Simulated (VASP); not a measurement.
Computed with PBE GGA, VASP's PBE PAW potentials (set 64) (plane waves; VASP).

A VASP calculation is set up with these files.

KPOINTS:
```
kpoints
0
gamma
 12 11 12
```

INCAR:
```
SYSTEM = Cr
PREC = Accurate
ENCUT = 400
EDIFF = 1E-2
NELM = 100
ALGO = Normal
LREAL = .FALSE.
LASPH = .TRUE.
ISMEAR = 1
SIGMA = 0.1
GGA = PE
LMAXMIX = 4
ISPIN = 2
MAGMOM = 1.5 -1.5
LORBIT = 10
LWAVE = .FALSE.
LCHARG = .FALSE.
ISIF = 2
```

### POSCAR
```
Cr
1
    2.8154870000     0.0000000000     0.0000000000
    0.0000000000     2.9264720000     0.0000000000
    0.0000000000     0.0000000000     2.8307900000
Cr
2
Direct
  0.0000000000   0.0000000000   0.0000000000
  0.5095430000   0.5000000000   0.5000000000
```

POTCAR, in this order: Cr_pv (PBE.64 set). Program: vasp_std.

Output of the run:

### OSZICAR
```
       N       E                     dE             d eps       ncg     rms          rms(c)
DAV:   1     0.198362424672E+03    0.19836E+03   -0.12586E+04 19080   0.154E+03
DAV:   2    -0.150064942818E+02   -0.21337E+03   -0.21179E+03 19584   0.454E+02
DAV:   3    -0.219918215828E+02   -0.69853E+01   -0.69419E+01 24960   0.934E+01
DAV:   4    -0.220838304513E+02   -0.92009E-01   -0.91975E-01 22408   0.110E+01
DAV:   5    -0.220857576879E+02   -0.19272E-02   -0.19272E-02 15912   0.127E+00    0.187E+01
DAV:   6    -0.190139224943E+02    0.30718E+01   -0.18500E+01 20856   0.517E+01    0.497E+00
DAV:   7    -0.190370394720E+02   -0.23117E-01   -0.30044E-01 21480   0.756E+00    0.300E+00
DAV:   8    -0.190366920736E+02    0.34740E-03   -0.18534E-02 12640   0.164E+00
   1 F= -.19036692E+02 E0= -.19036949E+02  d E =0.771583E-03  mag=    -0.0000
```

### OUTCAR
```
------------------------ aborting loop because EDIFF is reached ----------------------------------------
  FORCE on cell =-STRESS in cart. coord.  units (eV):
  Direction    XX          YY          ZZ          XY          YZ          ZX
  --------------------------------------------------------------------------------------
  Total        4.0201450      2.0100455      3.7039217      0.0000000      0.0000000      0.0000000
  in kB      276.1510804    138.0736859    254.4291272      0.0000000      0.0000000      0.0000000
  external PRESSURE =     222.8846312 kB  Pullay stress =       0.0000000 kB
  volume of cell :       23.32
      direct lattice vectors                 reciprocal lattice vectors
     2.815487000  0.000000000  0.000000000     0.355178340  0.000000000  0.000000000
     0.000000000  2.926472000  0.000000000     0.000000000  0.341708378  0.000000000
     0.000000000  0.000000000  2.830790000     0.000000000  0.000000000  0.353258278
 POSITION                                       TOTAL-FORCE (eV/Angst)
 -----------------------------------------------------------------------------------
      0.00000      0.00000      0.00000         0.156364      0.000000      0.000000
      1.43461      1.46324      1.41539        -0.156364      0.000000      0.000000
 -----------------------------------------------------------------------------------
    total drift:                               -0.000008     -0.000000      0.000012
  FREE ENERGIE OF THE ION-ELECTRON SYSTEM (eV)
  ---------------------------------------------------
  free  energy   TOTEN  =       -19.0366920736 eV

  energy  without entropy=      -19.0374636566  energy(sigma->0) =      -19.03694927

 total charge

# of ion       s       p       d       tot
------------------------------------------
    1        0.428   6.399   4.202  11.028
    2        0.428   6.399   4.202  11.028
--------------------------------------------------
tot          0.855  12.797   8.403  22.056

 magnetization (x)

# of ion       s       p       d       tot
------------------------------------------
    1        0.012   0.005   0.859   0.876
    2       -0.012  -0.005  -0.859  -0.876
--------------------------------------------------
tot          0.000   0.000   0.000   0.000
```
(Selected blocks of OUTCAR.)

The crystal is antiferromagnetic Cr in a bcc cell that was strained to orthorhombic, with one atom displaced from the body centre. The cell was not relaxed at this level. The run is one of a series of settings (EDIFF = 1E-2 against the base run), some of them coarse on purpose. Here the loop stops before the density has settled, so the stress, forces and moments are not converged, and the large pressure is an artefact of the loose EDIFF.
